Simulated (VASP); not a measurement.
# RuF2 (Fm-3m) in VASP: notebook

Runs on RuF2. Level: LDA+U. Tasks: single point.

All numbers are computed with VASP 6.6.1; they aren't measurements. Logs are shortened: lines on timing, memory, paths and dates and some standing lists are left out, and cuts for length are marked.

### Step 1. The structure

Symmetry: Fm-3m, No. 225, cubic system. Conventional cell: a = 4.817 Å, b = 4.817 Å, c = 4.817 Å, α = 90.00°, β = 90.00°, γ = 90.00°. Ru (site symmetry m-3m) is surrounded by 8 F at 2.09 Å. F (site symmetry -43m) has 4 Ru at 2.09 Å as nearest neighbours.

The cell comes from a database or a generator and needn't be the stable form of this composition.

### Step 2. Single point, LDA+U, collinear spin, zero start

INCAR

```
SYSTEM = RuF2
  PREC = Accurate
  ENCUT = 520
  EDIFF = 1E-7
  ISMEAR = 0
  SIGMA = 0.05
  LREAL = .False.
  LASPH = .True.
  NELM = 60
  ALGO = Normal
  ISIF = 2
  LWAVE = .False.
  LCHARG = .False.
  ISPIN = 2
  MAGMOM = 0 0 0
  LORBIT = 11
  LMAXMIX = 4
  LDAU = .True.
  LDAUTYPE = 2
  LDAUL = 2 -1
  LDAUU = 6 0
  LDAUJ = 0 0
  LDAUPRINT = 1
  NBANDS = 25
```

KPOINTS

```
Automatic mesh
0
Gamma
  7 7 7
  0 0 0
```

POSCAR

```
RuF2
1.0
    0.0000000000      2.4087449400      2.4087449400
    2.4087449400      0.0000000000      2.4087449400
    2.4087449400      2.4087449400      0.0000000000
Ru F
1 2
Direct
    0.0000000000      0.0000000000      0.0000000000
    0.2500000000      0.2500000000      0.2500000000
    0.7500000000      0.7500000000      0.7500000000
```

Potentials or basis: VASP PAW LDA potentials, release 64 (Ru_pv, F).

Run with:

```console
cat potpaw_LDA.64/Ru_pv/POTCAR potpaw_LDA.64/F/POTCAR > POTCAR
mpirun -np 1 vasp_std > vasp.out
```

OUTCAR:

```text
SYSTEM = RuF2
   PREC = Accurate
   ENCUT = 520
   EDIFF = 1E-7
   ISMEAR = 0
   LREAL = .False.
   LASPH = .True.
   NELM = 60
   ISIF = 2
   ISPIN = 2
   LORBIT = 11

 ion  position               nearest neighbor table
   1  0.000  0.000  0.000-   3 2.09   3 2.09   3 2.09   2 2.09   3 2.09   2 2.09   2 2.09   2 2.09

   2  0.250  0.250  0.250-   1 2.09   1 2.09   1 2.09   1 2.09
   3  0.750  0.750  0.750-   1 2.09   1 2.09   1 2.09   1 2.09

  LATTYP: Found a face centered cubic cell.
 ALAT       =     4.8174898800

  Lattice vectors:

 A1 = (   0.0000000000,   2.4087449400,   2.4087449400)
 A2 = (   2.4087449400,   0.0000000000,   2.4087449400)
 A3 = (   2.4087449400,   2.4087449400,   0.0000000000)

Analysis of symmetry for initial positions (statically):
=====================================================================
 Subroutine PRICEL returns:
 Original cell was already a primitive cell.

 Routine SETGRP: Setting up the symmetry group for a
 face centered cubic supercell.

 Subroutine GETGRP returns: Found 48 space group operations
 (whereof 48 operations were pure point group operations)
 out of a pool of 48 trial point group operations.

The static configuration has the point symmetry O_h .

Analysis of symmetry for dynamics (positions and initial velocities):
=====================================================================
 Subroutine PRICEL returns:
 Original cell was already a primitive cell.

 Routine SETGRP: Setting up the symmetry group for a
 face centered cubic supercell.

 Subroutine GETGRP returns: Found 48 space group operations
 (whereof 48 operations were pure point group operations)
 out of a pool of 48 trial point group operations.

The dynamic configuration has the point symmetry O_h .

Analysis of structural, dynamic, and magnetic symmetry:
=====================================================================
 Subroutine PRICEL returns:
 Original cell was already a primitive cell.

 Routine SETGRP: Setting up the symmetry group for a
 face centered cubic supercell.

 Subroutine GETGRP returns: Found 48 space group operations
 (whereof 48 operations were pure point group operations)
 out of a pool of 48 trial point group operations.

The overall configuration has the point symmetry O_h .

 Subroutine INISYM returns: Found 48 space group operations
 (whereof 48 operations are pure point group operations),
 and found     1 'primitive' translations

----------------------------------------------------------------------------------------

                                     Primitive cell

  volume of cell :      27.9513

  direct lattice vectors                    reciprocal lattice vectors
     0.000000000  2.408744940  2.408744940    -0.207576980  0.207576980  0.207576980
     2.408744940  0.000000000  2.408744940     0.207576980 -0.207576980  0.207576980
     2.408744940  2.408744940  0.000000000     0.207576980  0.207576980 -0.207576980

  length of vectors
     3.406479762  3.406479762  3.406479762     0.359533876  0.359533876  0.359533876

  position of ions in fractional coordinates (direct lattice)
     0.000000000  0.000000000  0.000000000
     0.250000000  0.250000000  0.250000000
     0.750000000  0.750000000  0.750000000

  ion indices of the primitive-cell ions
   primitive index   ion index
                 1           1
                 2           2
                 3           3

----------------------------------------------------------------------------------------

 KPOINTS: Automatic mesh

Automatic generation of k-mesh.
 Grid dimensions read from file:
 generate k-points for:    7    7    7

 Generating k-lattice:

  Cartesian coordinates                     Fractional coordinates (reciprocal lattice)
    -0.029653854  0.029653854  0.029653854     0.142857143  0.000000000  0.000000000
     0.029653854 -0.029653854  0.029653854     0.000000000  0.142857143  0.000000000
     0.029653854  0.029653854 -0.029653854     0.000000000  0.000000000  0.142857143

  Length of vectors
     0.051361982  0.051361982  0.051361982

  Shift w.r.t. Gamma in fractional coordinates (k-lattice)
     0.000000000  0.000000000  0.000000000

 Subroutine IBZKPT returns following result:
 ===========================================

 Found     20 irreducible k-points:

 Following reciprocal coordinates:
            Coordinates               Weight
  0.000000  0.000000  0.000000      1.000000
  0.142857  0.000000  0.000000      8.000000
  0.285714  0.000000  0.000000      8.000000
  0.428571  0.000000  0.000000      8.000000
  0.142857  0.142857  0.000000      6.000000
  0.285714  0.142857  0.000000     24.000000
[... 12 lines left out ...]
 -0.428571  0.428571  0.142857     24.000000
 -0.285714  0.428571  0.142857     24.000000
   k-points           NKPTS =     20   k-points in BZ     NKDIM =     20   number of bands    NBANDS=     25
   number of dos      NEDOS =    301   number of ions     NIONS =      3
   total plane-waves  NPLWV =  21952
   dimension x,y,z NGX =    28 NGY =   28 NGZ =   28
   dimension x,y,z NGXF=    56 NGYF=   56 NGZF=   56
   ions per type =               1   2
   NGX,Y,Z   is equivalent  to a cutoff of  13.66, 13.66, 13.66 a.u.
   NGXF,Y,Z  is equivalent  to a cutoff of  27.33, 27.33, 27.33 a.u.
 SYSTEM =  RuF2
   PREC   = accura    normal or accurate (medium, high low for compatibility)
   ISTART =      0    job   : 0-new  1-cont  2-samecut
   ICHARG =      2    charge: 1-file 2-atom 10-const
   ISPIN  =      2    spin polarized calculation?
   LNONCOLLINEAR =      F non collinear calculations
   LSORBIT =      F    spin-orbit coupling
   LASPH  =      T    aspherical Exc in radial PAW
   ENCUT  =  520.0 eV  38.22 Ry    6.18 a.u.   6.33  6.33  6.33*2*pi/ulx,y,z
   NELM   =     60;   NELMIN=  2; NELMDL= -5     # of ELM steps
   EDIFF  = 0.1E-06   stopping-criterion for ELM
   LREAL  =      F    real-space projection
   EDIFFG = 0.1E-05   stopping-criterion for IOM
   NSW    =      0    number of steps for IOM
   IBRION =     -1    ionic relax: 0-MD 1-quasi-New 2-CG
   NFREE  =      0    steps in history (QN), initial steepest desc. (CG)
   ISIF   =      2    stress and relaxation
   ISYM   =      2    0-nonsym 1-usesym 2-fastsym
   POTIM  = 0.5000    time-step for ionic-motion
   TEBEG  =    0.0;   TEEND  =   0.0 temperature during run
   PSTRESS=    0.0 pullay stress
   NELECT =      28.0000    total number of electrons
   NUPDOWN=      -1.0000    fix difference up-down
   EMIN   =  10.00;   EMAX   =-10.00  energy-range for DOS
   EFERMI =   0.00;   METHOD = LEGACY
   ISMEAR =     0;   SIGMA  =   0.05  broadening in eV -4-tet -1-fermi 0-gaus
   EFERMI_NEDOS =   21; number of points for ismear=-14 and -15
   IALGO  =     38    algorithm
   IMIX   =      4    mixing-type and parameters
     AMIX     =   0.40;   BMIX     =  1.00
     AMIX_MAG =   1.60;   BMIX_MAG =  1.00
  volume/ion in A,a.u.               =       9.32        62.87
  Fermi-wavevector in a.u.,A,eV,Ry     =   1.638048  3.095462 36.507181  2.683202
  Thomas-Fermi vector in A             =   2.729086
   LORBIT       =     11    0 simple, 1 ext, 2 COOP (PROOUT), +10 PAW based schemes
 LDA+U is selected, type is set to LDAUTYPE =  2
   angular momentum for each species LDAUL =     2   -1
   U (eV)           for each species LDAUU =   6.0  0.0
   J (eV)           for each species LDAUJ =   0.0  0.0
   GGA     = CA    functional components
   LHFCALC =     F    Hartree Fock is set to
   AEXX    =    0.0000 exact exchange contribution
   IVDW    =     0    specifies the selected vdW correction
   LEPSILON=     F    determine dielectric tensor
   LRPA    =     F    only Hartree local field effects (RPA)
 spin polarized calculation
 Gauss-broadening in eV      SIGMA  =   0.05
  energy-cutoff  :      520.00
  volume of cell :       27.95
 maximum number of plane-waves:       769
 NGX is ok and might be reduce to    28
   NGX = 13   NGY = 13   NGZ = 13

 number of electron      28.0000002 magnetization       0.0001417

atom =   1  type =  1  l = 2

 onsite density matrix

spin component  1

  0.4405 -0.0000  0.0000  0.0000 -0.0000
 -0.0000  0.4405  0.0000  0.0000 -0.0000
  0.0000  0.0000  0.9017  0.0000  0.0000
  0.0000  0.0000  0.0000  0.4405 -0.0000
 -0.0000 -0.0000  0.0000 -0.0000  0.9017

spin component  2

  0.4405 -0.0000  0.0000  0.0000 -0.0000
 -0.0000  0.4405  0.0000  0.0000 -0.0000
  0.0000  0.0000  0.9017  0.0000  0.0000
  0.0000  0.0000  0.0000  0.4405 -0.0000
 -0.0000 -0.0000  0.0000 -0.0000  0.9017

 occupancies and eigenvectors

  o =  0.4405  v =  0.0000  0.9959  0.0000  0.0902  0.0000  0.0000  0.0000  0.0000  0.0000  0.0000      0.0000  0.0000  0.0000  0.0000  0.0000  0.0000  0.0000  0.0000  0.0000  0.0000
  o =  0.4405  v =  0.0000 -0.0902 -0.0000  0.9959 -0.0000  0.0000  0.0000  0.0000  0.0000  0.0000      0.0000  0.0000  0.0000  0.0000  0.0000  0.0000  0.0000  0.0000  0.0000  0.0000
  o =  0.4405  v =  1.0000  0.0000  0.0000  0.0000  0.0000  0.0000  0.0000  0.0000  0.0000  0.0000      0.0000  0.0000  0.0000  0.0000  0.0000  0.0000  0.0000  0.0000  0.0000  0.0000
  o =  0.4405  v =  0.0000  0.0000  0.0000  0.0000  0.0000  0.0000  0.9997  0.0000 -0.0230  0.0000      0.0000  0.0000  0.0000  0.0000  0.0000  0.0000  0.0000  0.0000  0.0000  0.0000
  o =  0.4405  v =  0.0000  0.0000  0.0000  0.0000  0.0000  0.0000  0.0230 -0.0000  0.9997  0.0000      0.0000  0.0000  0.0000  0.0000  0.0000  0.0000  0.0000  0.0000  0.0000  0.0000
  o =  0.4405  v =  0.0000  0.0000  0.0000  0.0000  0.0000  1.0000  0.0000  0.0000  0.0000  0.0000      0.0000  0.0000  0.0000  0.0000  0.0000  0.0000  0.0000  0.0000  0.0000  0.0000
  o =  0.9017  v =  0.0000 -0.0000 -0.8365 -0.0000  0.5479  0.0000  0.0000  0.0000  0.0000  0.0000      0.0000  0.0000  0.0000  0.0000  0.0000  0.0000  0.0000  0.0000  0.0000  0.0000
  o =  0.9017  v =  0.0000 -0.0000  0.5479  0.0000  0.8365  0.0000  0.0000  0.0000  0.0000  0.0000      0.0000  0.0000  0.0000  0.0000  0.0000  0.0000  0.0000  0.0000  0.0000  0.0000
  o =  0.9017  v =  0.0000  0.0000  0.0000  0.0000  0.0000  0.0000  0.0000 -0.9868 -0.0000  0.1622      0.0000  0.0000  0.0000  0.0000  0.0000  0.0000  0.0000  0.0000  0.0000  0.0000
  o =  0.9017  v =  0.0000  0.0000  0.0000  0.0000  0.0000  0.0000 -0.0000  0.1622  0.0000  0.9868      0.0000  0.0000  0.0000  0.0000  0.0000  0.0000  0.0000  0.0000  0.0000  0.0000

 number of electron      28.0000002 magnetization      -0.0000423

 Free energy of the ion-electron system (eV)
  ---------------------------------------------------
  ext. energy  EPLUGINS =         0.00000000
  ---------------------------------------------------
  free energy    TOTEN  =       -10.87643721 eV

  energy without entropy =      -10.87299527  energy(sigma->0) =      -10.87471624

 E-fermi :  10.2326     XC(G=0): -13.2665

 val. band max:       10.1862332692   @ k =  -0.4286   0.4286   0.1429
 cond. band min:      10.2468507950   @ k =   0.2857   0.0000   0.0000
 fundamental gap:      0.0606175258
 Fermi energy:        10.2326497565

 spin component 1

 k-point     1 :       0.0000    0.0000    0.0000
  band No.  band energies     occupation
      1     -33.0326      1.00000
      2     -33.0326      1.00000
      3     -33.0326      1.00000
      4     -18.2481      1.00000
      5     -16.0602      1.00000
      6      -1.3138      1.00000
[... 549 lines left out ...]
     24      28.3917      0.00000
     25      29.2800      0.00000
 Fermi energy:        10.2326497565

 spin component 2

 k-point     1 :       0.0000    0.0000    0.0000
  band No.  band energies     occupation
      1     -33.0326      1.00000
      2     -33.0326      1.00000
      3     -33.0326      1.00000
      4     -18.2481      1.00000
      5     -16.0602      1.00000
      6      -1.3139      1.00000
[... 549 lines left out ...]
     24      28.3917      0.00000
     25      29.2800      0.00000

------------------------ aborting loop because EDIFF is reached ----------------------------------------

  FORCE on cell =-STRESS in cart. coord.  units (eV):
  Direction    XX          YY          ZZ          XY          YZ          ZX
  --------------------------------------------------------------------------------------
  -------------------------------------------------------------------------------------
  Total        7.9565380      7.9565380      7.9565380      0.0000000      0.0000000     -0.0000000
  in kB      456.0708126    456.0708126    456.0708126      0.0000000      0.0000000     -0.0000000
  external PRESSURE =     456.0708126 kB  Pullay stress =       0.0000000 kB

 VOLUME and BASIS-vectors are now :
 -----------------------------------------------------------------------------
  energy-cutoff  :      520.00
  volume of cell :       27.95
      direct lattice vectors                 reciprocal lattice vectors
     0.000000000  2.408744940  2.408744940    -0.207576980  0.207576980  0.207576980
     2.408744940  0.000000000  2.408744940     0.207576980 -0.207576980  0.207576980
     2.408744940  2.408744940  0.000000000     0.207576980  0.207576980 -0.207576980

 POSITION                                       TOTAL-FORCE (eV/Angst)
 -----------------------------------------------------------------------------------
      0.00000      0.00000      0.00000         0.000000      0.000000      0.000000
      1.20437      1.20437      1.20437         0.000000      0.000000     -0.000000
      3.61312      3.61312      3.61312        -0.000000     -0.000000      0.000000
 -----------------------------------------------------------------------------------
    total drift:                                0.000000      0.000000      0.000000

  FREE ENERGIE OF THE ION-ELECTRON SYSTEM (eV)
  ---------------------------------------------------
  free  energy   TOTEN  =       -10.8764372115 eV

  energy  without entropy=      -10.8729952716  energy(sigma->0) =      -10.87471624

 total charge

# of ion       s       p       d       tot
------------------------------------------
    1        0.213   6.193   6.198  12.604
    2        1.759   4.338   0.000   6.097
    3        1.759   4.338   0.000   6.097
--------------------------------------------------
tot          3.731  14.869   6.198  24.798

 magnetization (x)

# of ion       s       p       d       tot
------------------------------------------
    1       -0.000  -0.000  -0.000  -0.000
    2       -0.000  -0.000   0.000  -0.000
    3       -0.000  -0.000   0.000  -0.000
--------------------------------------------------
tot         -0.000  -0.000  -0.000  -0.000
```

Run time: 33 s. Hardware: 1 thread of Intel Xeon Platinum 8259CL at 2.50GHz (Skylake/Cascade Lake), shared host; peak memory 0.16 GiB.

Results:

```
Free energy                                           : -10.8764 eV
Pressure                                              : 45.6 GPa
Band gap on the k mesh                                : none (metal or under the smearing width)
Net moment                                            : 0.00 μB per cell
Valence electrons inside the program's atomic spheres : Ru 12.60; F 6.10
```

Levels at points of the mesh, in eV from the Fermi level:
Spin up:
| k point | band 11 | band 12 | band 13 | band 14 | band 15 | band 16 | band 17 | band 18 |
| --- | --- | --- | --- | --- | --- | --- | --- | --- |
| (0.00, 0.00, 0.00) | -7.78 | -4.54 | -4.54 | 0.99 | 1.68 | 1.68 | 1.68 | 10.74 |
Spin down:
```
           k point  band 10  band 11  band 12  band 13  band 14  band 15  band 16  band 17  band 18  band 19
(0.00, 0.00, 0.00)    -7.78    -7.78    -4.54    -4.54     0.99     1.68     1.68     1.68    10.74    11.05
```

Eigenvalues of the final occupation matrices:
```csv
site,spin,trace,eigenvalues
site 1 d,1,3.12,0.44 0.44 0.44 0.90 0.90
site 1 d,2,3.12,0.44 0.44 0.44 0.90 0.90
```

Caveat: the pressure on the cell as given is tens of GPa.

### Step 3. Single point, LDA+U, collinear spin, random start

INCAR

```
SYSTEM = RuF2
PREC = Accurate ; ENCUT = 520
EDIFF = 1E-6 ; ISMEAR = 0
SIGMA = 0.05 ; LREAL = .False.
LASPH = .True. ; NELM = 60
ALGO = Fast ; ISIF = 2
LWAVE = .False. ; LCHARG = .False.
ISPIN = 2 ; MAGMOM = -0.01 0 0
LORBIT = 11 ; LMAXMIX = 4
LDAU = .True. ; LDAUTYPE = 2
LDAUL = 2 -1 ; LDAUU = 6 0
LDAUJ = 0 0 ; LDAUPRINT = 1
```

KPOINTS is that of step 2.

POSCAR is that of step 2.

Potentials or basis: VASP PAW LDA potentials, release 64 (Ru_pv, F).

Run with:

```console
cat potpaw_LDA.64/Ru_pv/POTCAR potpaw_LDA.64/F/POTCAR > POTCAR
mpirun -np 1 vasp_std > vasp.out
```

Wall time 45 s (1 thread of Intel Xeon Platinum 8259CL at 2.50GHz (Skylake/Cascade Lake), shared host); peak memory 0.15 GiB.

The run converged. Its results:

```yaml
Free_energy: -10.8764 eV
Pressure: 45.6 GPa
Band_gap_on_the_k_mesh: none (metal or under the smearing width)
Net_moment: 0.00 μB per cell
Valence_electrons_inside_the_program's_atomic_spheres: Ru 12.60; F 6.10
```

Levels at points of the mesh, in eV from the Fermi level:
Spin up:
```
           k point  band 10  band 11  band 12  band 13  band 14  band 15  band 16  band 17  band 18
(0.00, 0.00, 0.00)    -7.78    -7.78    -4.54    -4.54     0.99     1.68     1.68     1.68    11.05
```
Spin down:
| k point | band 11 | band 12 | band 13 | band 14 | band 15 | band 16 | band 17 | band 18 |
| --- | --- | --- | --- | --- | --- | --- | --- | --- |
| (0.00, 0.00, 0.00) | -7.78 | -4.54 | -4.54 | 0.99 | 1.68 | 1.68 | 1.68 | 11.04 |

Eigenvalues of the final occupation matrices:
```csv
site,spin,trace,eigenvalues
site 1 d,1,3.12,0.44 0.44 0.44 0.90 0.90
site 1 d,2,3.12,0.44 0.44 0.44 0.90 0.90
```

Caveat: the pressure on the cell as given is tens of GPa. The state reached can hang on the start; a lower one may exist.

### Step 4. Single point, LDA+U, collinear spin, ferromagnetic start

INCAR

```
SYSTEM = RuF2
  PREC = Accurate
  ENCUT = 520
  EDIFF = 1E-7
  ISMEAR = 0
  SIGMA = 0.05
  LREAL = .False.
  LASPH = .True.
  NELM = 100
  ALGO = Normal
  ISIF = 2
  LWAVE = .False.
  LCHARG = .True.
  ISPIN = 2
  MAGMOM = 1 0 0
  LORBIT = 11
  NUPDOWN = 0
  LMAXMIX = 4
  LDAU = .True.
  LDAUTYPE = 2
  LDAUL = 2 -1
  LDAUU = 6 0
  LDAUJ = 0 0
  LDAUPRINT = 1
  GGA = CA
  LELF = .True.
  LVHAR = .True.
  NBANDS = 25
```

KPOINTS is that of step 3.

POSCAR is that of step 3.

Run with:

```console
cat potpaw_LDA.64/Ru_pv/POTCAR potpaw_LDA.64/F/POTCAR > POTCAR
mpirun -np 1 vasp_std > vasp.out
```

Run time: 72 s. Hardware: 1 thread of Intel Xeon Platinum 8259CL at 2.50GHz (Skylake/Cascade Lake), shared host; peak memory 0.16 GiB.

It converged, with:

* Free energy: -10.8764 eV
* Pressure: 45.6 GPa
* Net moment: 0.00 μB per cell
* Valence electrons inside the program's atomic spheres: Ru 12.60; F 6.10

Eigenvalues of the final occupation matrices:
| site | spin | trace | eigenvalues |
| --- | --- | --- | --- |
| site 1 d | 1 | 3.12 | 0.44 0.44 0.44 0.90 0.90 |
| site 1 d | 2 | 3.12 | 0.44 0.44 0.44 0.90 0.90 |

Caveat: the pressure on the cell as given is tens of GPa; the total moment is fixed, so each spin has its own Fermi level. The state reached can hang on the start; a lower one may exist.

### Step 5. The runs side by side

| spin | fixed moment (μB) | gap on the mesh (eV) | pressure (GPa) | moment (μB) |
| --- | --- | --- | --- | --- |
| collinear, zero start | - | none | 45.6 | 0.00 |
| collinear, random start | - | none | 45.6 | 0.00 |
| collinear, ferromagnetic start | 0 | - | 45.6 | 0.00 |

Alike in all rows: task single point; level LDA+U; potentials or basis VASP PAW LDA potentials, release 64 (Ru_pv, F); Ru d U = 6 eV; cell as given; k mesh 7 × 7 × 7; cutoff (eV) 520; smearing gaussian 0.05 eV.

Caveats: the pressure on the cell as given is tens of GPa; the total moment is fixed, so each spin has its own Fermi level (some runs).

Total energies depend on the potentials used, so only differences within one code and one set of settings carry meaning.
